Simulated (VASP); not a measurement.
Set up this calculation in VASP 6.6.1, as the native input.

```
Task                   : relaxation of cell and atoms
Functional             : rev-vdW-DF2
Potentials or basis    : VASP PAW PBE potentials, release 64 (Ca_sv, Be, B, C)
Cutoff                 : 600 eV
k mesh                 : 7 × 7 × 4
Occupations            : fermi-dirac, width 0.05 eV
Spin                   : no spin polarisation
Further INCAR settings : ALGO = Fast; EDIFF = 1e-06; IBRION = 2; EDIFFG = -0.005; NSW = 60; ISIF = 3
```

The structure of CaBeBC lies in POSCAR:

```
CaBeBC
1.0
    3.3087300000      0.0000000000      0.0000000000
   -1.6543600000      2.8654400000      0.0000000000
    0.0000000000      0.0000000000      5.1304400000
Ca Be B C
1 1 1 1
Direct
    0.3333300000      0.6666700000      0.5285500000
    0.0000000000      0.0000000000      0.9787300000
    0.6666700000      0.3333300000      0.1480200000
    0.6666700000      0.3333300000      0.8683300000
```

The cell was built by a generator and needn't be a form met in nature.

One way to write it, as run:

INCAR

```
SYSTEM = CaBeBC
PREC = Accurate ; ENCUT = 600
EDIFF = 1E-6 ; ISMEAR = -1
SIGMA = 0.05 ; LREAL = .FALSE.
LASPH = .TRUE. ; NELM = 100
ALGO = Fast ; ISIF = 3
LWAVE = .FALSE. ; LCHARG = .FALSE.
GGA = MK ; LUSE_VDW = .TRUE.
AGGAC = 0.0 ; PARAM1 = 0.1234
PARAM2 = 0.711357 ; ZAB_VDW = -1.8867
IBRION = 2 ; NSW = 60
EDIFFG = -0.005
```

KPOINTS

```
Automatic mesh
0
G
  7 7 4
  0 0 0
```

Potentials or basis: VASP PAW PBE potentials, release 64 (Ca_sv, Be, B, C).

Run with:

```console
$ cat potpaw_PBE.64/Ca_sv/POTCAR potpaw_PBE.64/Be/POTCAR potpaw_PBE.64/B/POTCAR potpaw_PBE.64/C/POTCAR > POTCAR
$ mpirun -np 1 vasp_std > vasp.out
```

Results of the run:

```json
{"Relaxed volume": "12.03 Å³/atom", "Relaxed cell": "a = 3.298 Å, b = 3.298 Å, c = 5.106 Å, α = 90.00°, β = 90.00°, γ = 120.00°", "Space group after relaxing (to 0.05 Å)": "P3m1 (No. 156)", "Energy gained by relaxing": "0.6 meV/atom", "Ionic steps": "12", "Pressure after relaxing": "0.0 GPa", "Band gap on the k mesh": "none (metal or under the smearing width)"}
```

Caveat: the PAW data sets were made with another functional, which shifts forces and pressure a little.

Wall time 10 min on 1 thread of Intel(R) Xeon(R) Platinum 8488C (Sapphire Rapids), on a shared host, peak memory 0.44 GiB.
